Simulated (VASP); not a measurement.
Calculation: optB88-vdW, VASP's PBE PAW potentials (set 64) (plane waves; VASP).

VASP ran on this input.

KPOINTS:
```
Automatic mesh
0
Gamma
9 9 3
0 0 0
```

**POSCAR**
```
C
1
    1.2331778240    -2.1359261492    -0.0000000000
    1.2331778240     2.1359261492    -0.0000000000
   -0.0000000000    -0.0000000000     6.7043607959
C
4
Direct
  1.0000000000   1.0000000000   0.2500000000
  1.0000000000   0.0000000000   0.7500000000
  0.3333330000   0.6666670000   0.2500000000
  0.6666670000   0.3333330000   0.7500000000
```

INCAR:
```
! general
SYSTEM    =  C
PREC      =  Accurate
ENCUT     =  520   ! plane-wave cut-off (eV)
LREAL     =  .FALSE.
LASPH     =  .TRUE.   ! aspherical one-centre terms

! electronic loop
EDIFF     =  1E-6
NELM      =  100
ALGO      =  Normal   ! blocked Davidson

! smearing
ISMEAR    =  0   ! Gaussian
SIGMA     =  0.05   ! width (eV)

! functional
GGA       =  BO
LUSE_VDW  =  .TRUE.
AGGAC     =  0.0
PARAM1    =  0.1833333333
PARAM2    =  0.22

! ions
IBRION    =  2
NSW       =  60   ! most ionic steps
ISIF      =  3
EDIFFG    =  -0.02

! output
LWAVE     =  .FALSE.
LCHARG    =  .FALSE.
```

POTCAR, in this order: C (PBE.64 set). Program: vasp_std.

Q: What will the output report for the number of irreducible k-points (NKPTS), largest plane-wave count, number of space-group operations, FFT grid (NGX, NGY, NGZ)?

A: 
| Property | Result |
|---|---|
| number of irreducible k-points (NKPTS) | 24 |
| largest plane-wave count | 979 |
| number of space-group operations | 24 |
| FFT grid (NGX, NGY, NGZ) | 18 × 18 × 50 |

The compound is C in the graphite structure. It was relaxed first. The start is the result of an earlier pass.
